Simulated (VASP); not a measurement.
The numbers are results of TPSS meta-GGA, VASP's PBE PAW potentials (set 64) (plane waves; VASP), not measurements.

Input for VASP

**KPOINTS**
```
Regular mesh
0
G
  8 8 8
```

POSCAR:
```
YN
1
    0.0000000000     2.4400000000     2.4400000000
    2.4400000000     0.0000000000     2.4400000000
    2.4400000000     2.4400000000     0.0000000000
Y N
1 1
Direct
  0.0000000000   0.0000000000   0.0000000000
  0.5000000000   0.5000000000   0.5000000000
```

INCAR:
```
! general
SYSTEM =YN
PREC   =Accurate
ENCUT  =520
LREAL  =F
LASPH  =T

! electronic loop
EDIFF  =1E-6
NELM   =100
ALGO   =Normal
LMAXMIX=4
LMIXTAU=T

! smearing
ISMEAR =0
SIGMA  =0.05

! functional
METAGGA=TPSS

! ions
IBRION =2
NSW    =60
ISIF   =3
EDIFFG =-0.01

! output
LWAVE  =F
LCHARG =F
```

POTCAR, in this order: Y_sv N (PBE.64 set). Program: vasp_std.

Output of the run:

**OSZICAR**
```
       N       E                     dE             d eps       ncg     rms          rms(c)
DAV:   1     0.779411091385E+02    0.77941E+02   -0.10890E+04   696   0.182E+03
DAV:   2    -0.104761998368E+02   -0.88417E+02   -0.80872E+02   844   0.318E+02
DAV:   3    -0.151762971230E+02   -0.47001E+01   -0.45910E+01   920   0.700E+01
DAV:   4    -0.153141071173E+02   -0.13781E+00   -0.13765E+00   872   0.125E+01
DAV:   5    -0.153194689514E+02   -0.53618E-02   -0.53614E-02   916   0.207E+00    0.655E+01
DAV:   6    -0.285736285494E+02   -0.13254E+02   -0.94333E+01   708   0.109E+02    0.241E+01
DAV:   7    -0.286629222573E+02   -0.89294E-01   -0.35118E+00   884   0.207E+01    0.120E+01
DAV:   8    -0.287352399693E+02   -0.72318E-01   -0.89953E-01   900   0.116E+01    0.201E+00
DAV:   9    -0.289662471040E+02   -0.23101E+00   -0.23489E-01  1136   0.543E+00    0.180E+00
DAV:  10    -0.289276898452E+02    0.38557E-01   -0.13620E-01   792   0.330E+00    0.107E+00
DAV:  11    -0.289686947030E+02   -0.41005E-01   -0.77484E-02   952   0.298E+00    0.203E-01
DAV:  12    -0.289790455305E+02   -0.10351E-01   -0.87417E-03   920   0.959E-01    0.151E-01
DAV:  13    -0.289792713189E+02   -0.22579E-03   -0.12657E-03  1020   0.314E-01    0.798E-02
DAV:  14    -0.289793289996E+02   -0.57681E-04   -0.23905E-04   916   0.124E-01    0.331E-02
DAV:  15    -0.289793788900E+02   -0.49890E-04   -0.16513E-04   856   0.118E-01    0.631E-02
DAV:  16    -0.289794342501E+02   -0.55360E-04   -0.73315E-05   788   0.781E-02    0.975E-03
DAV:  17    -0.289794371622E+02   -0.29121E-05   -0.29619E-06   776   0.169E-02    0.473E-03
DAV:  18    -0.289794370204E+02    0.14183E-06   -0.30392E-07   388   0.617E-03
   1 F= -.28979437E+02 E0= -.28979428E+02  d E =-.289794E+02
       N       E                     dE             d eps       ncg     rms          rms(c)
DAV:   1    -0.290334695668E+02   -0.54032E-01   -0.14097E+00   988   0.102E+01    0.260E+00
DAV:   2    -0.289767868632E+02    0.56683E-01   -0.11078E-01   900   0.307E+00    0.121E+00
DAV:   3    -0.289742898461E+02    0.24970E-02   -0.93794E-02  1004   0.194E+00    0.124E+00
DAV:   4    -0.289763467504E+02   -0.20569E-02   -0.47793E-03  1008   0.601E-01    0.877E-01
DAV:   5    -0.289778320178E+02   -0.14853E-02   -0.12818E-03   824   0.368E-01    0.142E-01
DAV:   6    -0.289781047996E+02   -0.27278E-03   -0.29722E-03   864   0.429E-01    0.632E-02
DAV:   7    -0.289783909608E+02   -0.28616E-03   -0.17973E-04   792   0.145E-01    0.386E-02
DAV:   8    -0.289784457254E+02   -0.54765E-04   -0.23896E-05   880   0.510E-02    0.321E-02
DAV:   9    -0.289784530158E+02   -0.72904E-05   -0.99644E-06   852   0.299E-02    0.181E-03
DAV:  10    -0.289784546652E+02   -0.16494E-05   -0.43691E-07   432   0.787E-03    0.120E-03
DAV:  11    -0.289784527955E+02    0.18697E-05   -0.15355E-07   368   0.462E-03    0.874E-04
DAV:  12    -0.289784539528E+02   -0.11574E-05   -0.51439E-08   360   0.228E-03    0.543E-04
DAV:  13    -0.289784537355E+02    0.21732E-06   -0.84781E-09   352   0.903E-04
   2 F= -.28978454E+02 E0= -.28978452E+02  d E =0.983285E-03
       N       E                     dE             d eps       ncg     rms          rms(c)
DAV:   1    -0.289982948141E+02   -0.19841E-01   -0.42449E-01   988   0.561E+00    0.143E+00
DAV:   2    -0.289814659243E+02    0.16829E-01   -0.31849E-02   872   0.163E+00    0.629E-01
DAV:   3    -0.289806449413E+02    0.82098E-03   -0.24634E-02  1020   0.104E+00    0.673E-01
DAV:   4    -0.289811058896E+02   -0.46095E-03   -0.16101E-03  1020   0.338E-01    0.472E-01
DAV:   5    -0.289815190001E+02   -0.41311E-03   -0.34766E-04   824   0.193E-01    0.774E-02
DAV:   6    -0.289815310385E+02   -0.12038E-04   -0.81475E-04   864   0.224E-01    0.331E-02
DAV:   7    -0.289816290439E+02   -0.98005E-04   -0.41067E-05   816   0.699E-02    0.214E-02
DAV:   8    -0.289816478532E+02   -0.18809E-04   -0.38039E-06   896   0.187E-02    0.175E-02
DAV:   9    -0.289816656939E+02   -0.17841E-04   -0.60236E-06   768   0.263E-02    0.151E-03
DAV:  10    -0.289816647354E+02    0.95854E-06   -0.12217E-07   364   0.382E-03
   3 F= -.28981665E+02 E0= -.28981661E+02  d E =-.222771E-02
```

### OUTCAR
```
------------------------ aborting loop because EDIFF is reached ----------------------------------------
  FORCE on cell =-STRESS in cart. coord.  units (eV):
  Direction    XX          YY          ZZ          XY          YZ          ZX
  --------------------------------------------------------------------------------------
  Total       -0.0026571     -0.0026571     -0.0026571      0.0000000      0.0000000     -0.0000000
  in kB       -0.1447653     -0.1447653     -0.1447653      0.0000000      0.0000000     -0.0000000
  external PRESSURE =      -0.1447653 kB  Pullay stress =       0.0000000 kB
  volume of cell :       29.41
      direct lattice vectors                 reciprocal lattice vectors
     0.000000000  2.449867044  2.449867044    -0.204092708  0.204092708  0.204092708
     2.449867044 -0.000000000  2.449867044     0.204092708 -0.204092708  0.204092708
     2.449867044  2.449867044 -0.000000000     0.204092708  0.204092708 -0.204092708
 POSITION                                       TOTAL-FORCE (eV/Angst)
 -----------------------------------------------------------------------------------
      0.00000      0.00000     -0.00000        -0.000000      0.000000     -0.000000
      2.44987      2.44987      2.44987         0.000000     -0.000000      0.000000
 -----------------------------------------------------------------------------------
    total drift:                                0.000000      0.000000      0.000000
  FREE ENERGIE OF THE ION-ELECTRON SYSTEM (eV)
  ---------------------------------------------------
  free  energy   TOTEN  =       -28.9816647354 eV

  energy  without entropy=      -28.9816564100  energy(sigma->0) =      -28.98166057

 reached required accuracy - stopping structural energy minimisation
```
(Selected blocks of OUTCAR.)

File CONTCAR:
```
YN
   1.00000000000000
     0.0000000000000000    2.4498670440126160    2.4498670440126160
     2.4498670440126160   -0.0000000000000000    2.4498670440126160
     2.4498670440126160    2.4498670440126160   -0.0000000000000000
  Y               N
     1     1
Direct
     0.0000000000000000    0.0000000000000000    0.0000000000000000
     0.5000000000000000    0.5000000000000000    0.5000000000000000
```

The compound is YN in the rock salt structure. This run relaxes it. Symmetry was kept, so distortions that lower it aren't found.
